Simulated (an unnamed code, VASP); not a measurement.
# Te2W (2H-WTe2 bilayer, 2H (AA')): VASP beside the unnamed code

One calculation is typed for both programs; each brings its own data sets. How far apart do they land? Of the first pair: The structure shown is the start of the unnamed-code relaxation below; VASP solves that cell, so the two are compared at the walk's first step.

Program: the unnamed code. Level of theory: plane waves, with VASP 6.6.1 beside it; PBE with D3(BJ). Results are calculated unless marked as measured.

**1. The starting structure**

The cell holds 6 atoms: 4 Te and 2 W. Cell: a = 3.550 Å, b = 3.550 Å, c = 53.567 Å, α = 90.0°, β = 90.0°, γ = 120.0°. Vacuum lies along c.

**2. The unnamed code: relaxation, PBE with D3(BJ)**

The unnamed code runs on its default PAW (the set named soft_2) files.

The two programs are compared at the cell with which this relaxation starts, whose forces are those of its first step.

input.yaml reads:

```yaml
crystal:
  lattice:
    - [3.55, 0.0, 0.0]
    - [-1.775, 3.0743901834, 0.0]
    - [0.0, 0.0, 53.5672636854]
  atoms:
    - { symbol: Te, position: [0.3333333333, 0.6666666667, 0.3948306959] }
    - { symbol: W, position: [0.0, 0.0, 0.4320141506] }
    - { symbol: Te, position: [0.3333333333, 0.6666666667, 0.4691976053] }
    - { symbol: Te, position: [0.0, 0.0, 0.5308023947] }
    - { symbol: W, position: [0.3333333333, 0.6666666667, 0.5679858494] }
    - { symbol: Te, position: [0.0, 0.0, 0.6051693041] }
  periodic: [true, true, false]
kpoints:
  mp_grid: { grid: [12, 12, 1] }
hamiltonian:
  xc: pbe
  dispersion: d3bj
scf:
  occupations: { method: fermi_dirac, width: 0.05 }
  convergence: { dr2_threshold: 1.0e-09 }
relax:
  f_tol: 0.004
  max_steps: 90
  cell: {}
output:
  write_potential: true
  write_density: true
  volumetric_format: npy
```

Run with:

```console
$ dft run input.yaml --threads 4 --pin off --max-ram 16384MiB --backend cpu --events-out ev --progress --plain --runs-dir out
```

Numbers of over 12 decimals in the logs are rounded to 6 here.

The log of the run:

```text
Warning: relax.cell: scf.convergence.dr2_threshold = 1e-9 eV is looser than the 1.32656342382e-10 eV advised for a relaxation that steers and ends on the stress (1e-10 eV for each atom of the cell: 6, times the square of relax.cell.stress_2d_tol = 0.05 N/m over 21.3 Å (the atoms' height at the walk's start and 5 Å past either face), 2.351e-2 GPa, over a crystal's default 0.05). What an SCF threshold leaves in a stress goes as its square root, and in the free energy as the threshold itself, and one threshold admits the most on a small cell: [figures from the program's tests cut] Set scf.convergence.dr2_threshold to 1.32656342382e-10 eV or tighter. [rest of the remark cut]
Engine: dft, x86_64-unknown-linux-gnu
Pseudopotentials: kind: paw
Pseudopotential: Te, paw, valence charge 16, recommended cutoff 420 eV (normal), Te.paw
Pseudopotential: W, paw, valence charge 14, recommended cutoff 420 eV (normal), W.paw
Functional definition: PBE
  parameter kappa = 0.804
  parameter beta = 0.066725
  exchange = pbe_x(kappa = kappa, mu = beta*pi^2/3)
  correlation = pbe_c(beta = beta)
Crystal: 6 atoms, lattice volume = 584.638 Å³
Basis set: ecut = 420 eV, 11297 PW (Γ), exchange–correlation on 48×48×720 points (8 copies of the dense FFT grid, shifted against one another)
Bands: 56, of which v1, the nominal top of the filled ones, is band 46 counted from 1 (45 counted from 0)
Symmetry: 12 space group operations
Space group: P-3m1 (ITA 164), of the structure as read, at distance tolerance 8.4e-5 Å
k-points: 19 of 144
Non-local potential: Te, projectors of the file, l = 0: 2, l = 1: 2, l = 2: 2, l = 3: 2
Non-local potential: W, projectors of the file, l = 0: 3, l = 1: 2, l = 2: 2, l = 3: 1
PAW form: soft (Blöchl's): semilocal exchange-correlation on the pseudo side does not see the compensation charge
PAW one-centre angular grid: Te, 590 points (default); XC on 64 Gauss nodes
PAW one-centre angular grid: W, 590 points (default); XC on 64 Gauss nodes
Initial density: superposition of atomic densities (neutral atoms: chi_scale 0, normalization atom), corrected by the library's trained network
Initial wavefunctions: pseudopotential atomic-orbital guess
Functional: x = pbe(κ = 0.804, μ = 0.219515), c = pbe(β = 0.066725)
SCF iter   1: F=—  HF=-48691.701483 eV  |F-HF|=—  |Δ(HF+E_count)|=         —  Δρ=2.38e-3  dr2=1.07e-1  ethr=1.77e-3  ⟨swp⟩=16.7  Hψ=6704  notcnv=0
preconditioner: auto → Resta (q_TF=auto, 2.005 Å⁻¹)  ε∞=2.7  [insulator: Δε(μ)=0.716 eV  Ē_g=7.014 eV  σ=0.050 eV  W_gap=1.00  n_scr=34 (ndim 8)  ℏωp=9.2 eV  f_vac=0.715  D(μ)=0.00/eV (n_scr^D=0)  ε∞_Penn≈2.7  vacuum switching on, ρ_ref=3.6e-3 e/Å³]
SCF iter   2: F=—  HF=-48691.720803 eV  |F-HF|=—  |Δ(HF+E_count)|=   1.93e-2  Δρ=1.89e-3  dr2=3.17e-1  ethr=1.16e-4  ⟨swp⟩=4.1  Hψ=2164  notcnv=0  defer=36
SCF iter   3: F=—  HF=-48691.702301 eV  |F-HF|=—  |Δ(HF+E_count)|=   1.85e-2  Δρ=1.05e-3  dr2=1.61e-2  ethr=1.16e-4  ⟨swp⟩=3.7  Hψ=1696  notcnv=0  defer=36
SCF iter   4: F=—  HF=-48691.704186 eV  |F-HF|=—  |Δ(HF+E_count)|=   1.89e-3  Δρ=3.30e-4  dr2=1.82e-3  ethr=1.75e-5  ⟨swp⟩=2.8  Hψ=1423  notcnv=0  defer=36
SCF iter   5: F=—  HF=-48691.704315 eV  |F-HF|=—  |Δ(HF+E_count)|=   1.29e-4  Δρ=2.22e-4  dr2=1.29e-3  ethr=1.98e-6  ⟨swp⟩=3.0  Hψ=1598  notcnv=0  defer=36
SCF iter   6: F=—  HF=-48691.704236 eV  |F-HF|=—  |Δ(HF+E_count)|=   7.93e-5  Δρ=1.01e-4  dr2=2.47e-4  ethr=1.40e-6  ⟨swp⟩=2.1  Hψ=1256  notcnv=0  defer=36
SCF iter   7: F=—  HF=-48691.704221 eV  |F-HF|=—  |Δ(HF+E_count)|=   1.47e-5  Δρ=2.15e-5  dr2=9.25e-6  ethr=2.68e-7  ⟨swp⟩=2.7  Hψ=1510  notcnv=0  defer=36
SCF iter   8: F=—  HF=-48691.704204 eV  |F-HF|=—  |Δ(HF+E_count)|=   1.71e-5  Δρ=4.79e-6  dr2=5.75e-7  ethr=1.01e-8  ⟨swp⟩=3.1  Hψ=1548  notcnv=0  defer=36
SCF iter   9: F=—  HF=-48691.704260 eV  |F-HF|=—  |Δ(HF+E_count)|=   5.63e-5  Δρ=7.86e-7  dr2=8.58e-9  ethr=6.25e-10  ⟨swp⟩=3.3  Hψ=1918  notcnv=0  defer=36
SCF iter  10: F=-48691.704260 eV  HF=-48691.704260 eV  |F-HF|=2.15e-9  |Δ(HF+E_count)|=   1.05e-8  Δρ=2.15e-7  dr2=3.28e-10  ethr=1.09e-12  ⟨swp⟩=11.2  Hψ=9449  notcnv=0
SCF 1 converged in 10 iterations: F = -48691.704260 eV  dr2 = 3.28e-10
  greatest PAW one-centre occupation: 1.000 electrons in one spin orbital (limit 2), on the W atom at site 4 (counted from 0), in its partial waves of l = 0
[...]
SCF iter   1: F=—  HF=-48692.575500 eV  |F-HF|=—  |Δ(HF+E_count)|=         —  Δρ=1.98e-5  dr2=3.12e-7  ethr=3.63e-7  ⟨swp⟩=6.1  Hψ=11680  notcnv=0
eigensolver tolerance schedule: the retry pair's looser diagonalisation over-reported the residual by 1068.54 of it (diagonalisation noise at 0.14 of the residual, at the tolerance the schedule requests for it); recorded, not acted on — ethr = c·dr2/N_el stays at c = 1.0e-1
SCF iter   2: F=—  HF=-48692.575554 eV  |F-HF|=—  |Δ(HF+E_count)|=   5.35e-5  Δρ=1.01e-5  dr2=8.56e-8  ethr=3.39e-10  ⟨swp⟩=5.0  Hψ=3341  notcnv=0
SCF iter   3: F=—  HF=-48692.575554 eV  |F-HF|=—  |Δ(HF+E_count)|=   1.04e-7  Δρ=2.37e-6  dr2=9.64e-8  ethr=9.30e-11  ⟨swp⟩=3.0  Hψ=2142  notcnv=0
SCF iter   4: F=—  HF=-48692.575554 eV  |F-HF|=—  |Δ(HF+E_count)|=   7.23e-9  Δρ=1.21e-6  dr2=1.21e-8  ethr=9.30e-11  ⟨swp⟩=2.9  Hψ=1661  notcnv=0
SCF iter   5: F=—  HF=-48692.575554 eV  |F-HF|=—  |Δ(HF+E_count)|=  3.93e-10  Δρ=4.05e-7  dr2=3.97e-9  ethr=1.31e-11  ⟨swp⟩=3.2  Hψ=1716  notcnv=0
SCF iter   6: F=-48692.575554 eV  HF=-48692.575554 eV  |F-HF|=1.75e-10  |Δ(HF+E_count)|=  4.95e-10  Δρ=1.69e-7  dr2=5.95e-11  ethr=1.09e-12  ⟨swp⟩=16.7  Hψ=9918  notcnv=0
SCF 7 converged in 6 iterations: F = -48692.575554 eV  dr2 = 5.95e-11
relax step   7: F+E_penalty+E_count = -48692.57555388 eV  Δ(F+E_penalty+E_count) = +8.411e-4 eV  max|allowed force component| = 7.171e-4 eV/Å  Δτ_max = 0.0000 Å  P = +0.009 N/m  Ω = 569.830 Å³  fix = [c, alpha, beta]  reactions: c +0.000 N/m  stress off target by 9.49e-3 N/m on what of the cell is left free  SCF on the basis re-selected at this cell (its energy is not comparable with the rows above)  (6 SCF iters)
basis re-selected at this cell: Δ(F+E_penalty+E_count) = +8.411e-4 eV, ΔP = +0.003 N/m vs the last step (what re-selecting the basis moved, of the pressure what is left beyond the Pulay correction that the steps carried, after the strain that the cell walked since its last selection, with what the two solves' SCF thresholds leave and, on support functions, any second-order correction that the steps lacked; it is no m [...]
WARN: The output density's exchange-correlation potential varies sharply where the density is thin. Do not read a vacuum level from v_tot or v_xc, or from such a field of the output density. On a cell that repeats whose density bears no net charge and no dipole along the vacuum's axis use v_es (v_loc + v_h of the components); under efield.dipole_correction with no amplitude use v_es + v_field, which holds any externa [...]
SCF converged after 6 iterations
Free energy (F): -48692.575554 eV
Harris-Foulkes:  -48692.575554 eV  (|F-HF|=1.75e-10)
Internal energy: -48692.575550 eV  (E = F + TS)
E sigma→0 (E₀):  -48692.575552 eV
Entropy (-TS):   -0.000004 eV (-0.001 meV/atom)
Fermi energy:    -4.089056 eV
--- Per-component energies (eV) ---
  E_band       = -2811.497515
  E_kinetic    = 1627.518001
  E_local      = -656318.145066  (includes V_loc(G=0)·N_el)
  E_nonlocal   = -1236.570082
  E_hartree    = 327892.789601
  E_xc         = -1032.305539
  E_vxc        = -896.102812  (∫ρ·V_xc dr)
  E_paw        = -35776.983208  (= ΣΔE_a)
  E_vpaw       = -1773.776745  (= ΣTr[D̂ρ^β])
  E_aug_tail   = -0.000819  (compensation charges beyond the density's cutoff)
  E_ewald      = 316153.915204
  E_disp       = -2.793642  (pairwise vdW)
  E_smearing   = -0.000004  (= −TS)
  E_closure    = -0.000000  (closes the sum)
  Σ components = -48692.575554   (vs F -48692.575554, Δ=0.00e0)
--- Forces (eV/Å), atoms counted from 1 ---
  atom   1  Te     0.00000000     0.00000000    -0.00071713
  atom   2  W      0.00000000    -0.00000000     0.00022028
  atom   3  Te     0.00000000     0.00000000    -0.00014308
  atom   4  Te     0.00000000    -0.00000000     0.00014308
  atom   5  W      0.00000000     0.00000000    -0.00022028
  atom   6  Te    -0.00000000    -0.00000000     0.00071713
  max |Σ_I F_I| component: 5.78e-18 eV/Å
--- 2D stress c σ (N/m, compression-positive) ---
        0.009495       0.000000      -0.000000
        0.000000       0.009495       0.000000
       -0.000000       0.000000       0.000000
  P = ½ c Tr σ = 0.0095 N/m
--- Band table (eV; the first three rows and the last of 19) ---
  k-point 0: bands = [... 42 lower, -5.4670, -5.4670, -5.4350, -4.6008, -1.5439, -1.5439, -1.4357, -1.4357, ... 6 higher]
  k-point 1: bands = [... 42 lower, -5.5667, -5.4700, -5.3874, -4.6630, -1.8735, -1.8201, -1.7632, -1.7080, ... 6 higher]
  k-point 2: bands = [... 42 lower, -5.8503, -5.5850, -5.4298, -5.0196, -2.6593, -2.4833, -2.2555, -2.0931, ... 6 higher]
  k-point 18: bands = [... 42 lower, -6.6083, -6.6083, -4.7723, -4.5752, -3.4326, -3.4326, -3.0196, -2.3464, ... 6 higher]
  the weakly bound empty levels are not read free of the cell's end (no_gap_told)
--- Relaxed structure (6 steps of the walk, 6 accepted, 1 SCFs on fresh bases) ---
  F+E_penalty+E_count = -48692.57555388 eV   max|allowed force component| = 7.171e-4 eV/Å   (the final SCF, on the basis selected at the relaxed cell)
  cell:  # Å, volume = 569.8302 Å³
    - [3.504755, 0, 0]
    - [-1.752378, 3.035207, 0]
    - [0, 0, 53.5672636854]
  atoms:
    - { symbol: Te, position: [0.333333, 0.666667, 0.401842] }
    - { symbol: W, position: [1.0503519116860857e-17, -4.838190080858177e-17, 0.435896] }
    - { symbol: Te, position: [0.333333, 0.666667, 0.469979] }
    - { symbol: Te, position: [9.000036969648685e-18, -5.13888651030061e-17, 0.530021] }
    - { symbol: W, position: [0.333333, 0.666667, 0.564104] }
    - { symbol: Te, position: [6.991484915949063e-18, -5.540596921040537e-17, 0.598158] }
```

Run time: 52 s. Hardware: 4 threads of Intel Xeon Platinum 8488C (Sapphire Rapids), shared host; peak memory 1.5 GiB.

[end of part 1 of 2]

[Lines on the potential files, build, host, timing and source positions are cut from VASP's logs without a mark.]

[Logs are printed without paths, hosts, clocks, repeated set-up lines and the standing remarks that a program may print on its own settings, such as how far it seeks lower states.]

[Hosts, paths, dates, database ids (printed as entryN), source tags and the programs' standing remarks are cut or masked in the printed files.]

[VASP runs that did not converge can be left out without a line of their own.]
